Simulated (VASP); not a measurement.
**A VASP 6.6.1 relaxation on LaBi**

INCAR

```
ENCUT = 600
EDIFFG = -5E-3
LREAL = .FALSE.
PREC = Accurate
LCHARG = .FALSE.
AMIX = 0.4
LASPH = .FALSE.
IMIX = 1
NELM = 100
ISIF = 3
GGA = PE
NBANDS = 20
ISMEAR = -1
SIGMA = 0.02
NSW = 40
EDIFF = 1E-7
IBRION = 2
LWAVE = .FALSE.
```

KPOINTS

```
KPOINTS created by Atomic Simulation Environment
0
Gamma
6 6 6
0 0 0
```

POSCAR

```
La Bi
 1.0000000000000000
     0.0000000000000000    3.7099039999999999    3.7099039999999999
     3.7099039999999999    0.0000000000000000    3.7099039999999999
     3.7099039999999999    3.7099039999999999    0.0000000000000000
 La  Bi
   1   1
Cartesian
  0.0000000000000000  0.0000000000000000  0.0000000000000000
  3.7099039999999999  3.7099039999999999  3.7099039999999999
```

The recommended PBE PAW datasets give the neutral cell 26 valence electrons.

Command

```
mpirun -np 1 vasp_std
```

OSZICAR

```
N       E                     dE             d eps       ncg     rms          rms(c)
DAV:   1     0.281174418339E+03    0.28117E+03   -0.11814E+04   640   0.176E+03
DAV:   2     0.242284631521E+02   -0.25695E+03   -0.24892E+03   832   0.330E+02
DAV:   3    -0.740168725722E+01   -0.31630E+02   -0.30861E+02   736   0.158E+02
DAV:   4    -0.100244356911E+02   -0.26227E+01   -0.26051E+01  1192   0.403E+01
DAV:   5    -0.101171199610E+02   -0.92684E-01   -0.92607E-01   992   0.613E+00    0.248E+00
DAV:   6    -0.999328358373E+01    0.12384E+00   -0.80002E-01  1216   0.384E+00    0.124E+00
DAV:   7    -0.999046671449E+01    0.28169E-02   -0.55237E-02  1072   0.248E+00    0.869E-01
DAV:   8    -0.999793849358E+01   -0.74718E-02   -0.24175E-02  1152   0.908E-01    0.615E-01
DAV:   9    -0.100034931925E+02   -0.55547E-02   -0.56878E-03  1072   0.597E-01    0.433E-01
DAV:  10    -0.100057385922E+02   -0.22454E-02   -0.14377E-03  1092   0.310E-01    0.294E-01
...
DAV:  11    -0.109088475951E+02    0.11919E-05   -0.25787E-06  1168   0.144E-02    0.111E-02
DAV:  12    -0.109088465389E+02    0.10562E-05   -0.97963E-07  1064   0.859E-03    0.738E-03
DAV:  13    -0.109088456906E+02    0.84826E-06   -0.33465E-07   828   0.573E-03    0.481E-03
DAV:  14    -0.109088450756E+02    0.61506E-06   -0.19461E-07   816   0.484E-03    0.313E-03
DAV:  15    -0.109088446536E+02    0.42196E-06   -0.74943E-08   632   0.384E-03    0.201E-03
DAV:  16    -0.109088443759E+02    0.27767E-06   -0.57430E-08   404   0.325E-03    0.129E-03
DAV:  17    -0.109088441972E+02    0.17871E-06   -0.42837E-08   484   0.295E-03    0.846E-04
DAV:  18    -0.109088440815E+02    0.11575E-06   -0.24837E-08   368   0.244E-03    0.549E-04
DAV:  19    -0.109088440090E+02    0.72509E-07   -0.19808E-08   368   0.216E-03
   3 F= -.10908844E+02 E0= -.10908816E+02  d E =-.901650E+00
```

From OUTCAR

```
k-points           NKPTS =     16   k-points in BZ     NKDIM =     16   number of bands    NBANDS=     20

   NELECT =      26.0000    total number of electrons

   dimension x,y,z NGX =    42 NGY =   42 NGZ =   42
   dimension x,y,z NGXF=    84 NGYF=   84 NGZF=   84

  energy-cutoff  :      600.00
  volume of cell :       73.80
      direct lattice vectors                 reciprocal lattice vectors
    -0.000000000  3.329282137  3.329282137    -0.150182526  0.150182526  0.150182526
     3.329282137  0.000000000  3.329282137     0.150182526 -0.150182526  0.150182526
     3.329282137  3.329282137 -0.000000000     0.150182526  0.150182526 -0.150182526

 k-points in reciprocal lattice and weights: KPOINTS created by Atomic Simulation Env
   0.00000000  0.00000000  0.00000000       0.005
   0.16666667  0.00000000  0.00000000       0.037
   0.33333333  0.00000000  0.00000000       0.037
   0.50000000  0.00000000  0.00000000       0.019
   0.16666667  0.16666667  0.00000000       0.028
   0.33333333  0.16666667  0.00000000       0.111
   0.50000000  0.16666667  0.00000000       0.111
  -0.33333333  0.16666667  0.00000000       0.111
   ...

 E-fermi :   6.5061

 k-point     1 :       0.0000    0.0000    0.0000
  band No.  band energies     occupation
      1     -26.3134      2.00000
      2     -15.0807      2.00000
      3     -15.0807      2.00000
      4     -15.0343      2.00000
      5     -15.0343      2.00000
      6     -15.0343      2.00000
      7      -9.9338      2.00000
      8      -9.9338      2.00000
      9      -9.9338      2.00000
     10      -3.8102      2.00000
     11       6.7819      0.00000
     12       6.7819      0.00000
     13       6.7819      0.00000
     14       7.7757      0.00000
     15       7.7757      0.00000
     16       7.7757      0.00000
     17       8.2340      0.00000
     18       8.4886      0.00000
     19       8.4886      0.00000
     20       8.5587      0.00000

 k-point     2 :       0.1667    0.0000    0.0000
  band No.  band energies     occupation
      1     -26.3102      2.00000
      2     -15.0846      2.00000
      3     -15.0846      2.00000
      4     -15.0343      2.00000
      5     -15.0331      2.00000
      6     -15.0331      2.00000
      7     -10.0082      2.00000
      8      -9.9266      2.00000
      9      -9.9266      2.00000
     10      -3.5938      2.00000
     11       5.4563      2.00000
     12       6.0798      2.00000
     13       6.0798      2.00000
     14       7.7717      0.00000
     15       8.0072      0.00000
     16       8.0072      0.00000
     17       8.4148      0.00000
     18       8.4844      0.00000
     19       8.4844      0.00000
     20       8.5613      0.00000

 k-point     3 :       0.3333    0.0000    0.0000
  band No.  band energies     occupation
      1     -26.3037      2.00000
      2     -15.0925      2.00000
      3     -15.0925      2.00000
      4     -15.0341      2.00000
      5     -15.0305      2.00000
      6     -15.0305      2.00000
      7     -10.1480      2.00000
      8      -9.9120      2.00000
      9      -9.9120      2.00000
     10      -3.1331      2.00000
     11       3.9580      2.00000
     12       5.2728      2.00000
     13       5.2728      2.00000
     14       7.9562      0.00000
     15       8.2860      0.00000
     16       8.2860      0.00000
     17       8.4972      0.00000
     18       8.4972      0.00000
     19       8.5146      0.00000
     20       8.5665      0.00000

 ...

  Total       -0.0047982     -0.0047982     -0.0047982      0.0000000      0.0000000      0.0000000
  in kB       -0.1041617     -0.1041617     -0.1041617      0.0000000      0.0000000      0.0000000
  external PRESSURE =      -0.1041617 kB  Pullay stress =       0.0000000 kB

 POSITION                                       TOTAL-FORCE (eV/Angst)
 -----------------------------------------------------------------------------------
      0.00000      0.00000      0.00000        -0.000000     -0.000000     -0.000000
      3.32928      3.32928      3.32928         0.000000      0.000000      0.000000
 -----------------------------------------------------------------------------------
    total drift:                               -0.000000     -0.000000     -0.000000

  FREE ENERGIE OF THE ION-ELECTRON SYSTEM (eV)
  ---------------------------------------------------
  free  energy   TOTEN  =       -10.9088440090 eV

  energy  without entropy=      -10.9087877678  energy(sigma->0) =      -10.90881589
```

| ionic step | ΔE (meV/atom) | volume (Å³) | largest force (eV/Å) | pressure (GPa) | electronic steps |
| --- | --- | --- | --- | --- | --- |
| 1 | 0.0 | 102.12 | 0.000 | -7.64 | 24 |
| 2 | -436.0 | 70.19 | 0.000 | 2.71 | 24 |
| 3 | -450.8 | 73.80 | 0.000 | -0.01 | 19 |

It converged. Results: relaxed cell vector lengths 4.708, 4.708, 4.708 Å; relaxed cell volume 73.80 Å³.

 The volume moved far on the plane waves of the start cell, so a restart from CONTCAR is due.

On sound settings the PBE relaxation ends at 73.84 Å³.

The run took about 1.7 min on one core of a shared host (Intel Xeon 6975P-C) and held 0.3 GiB at most.
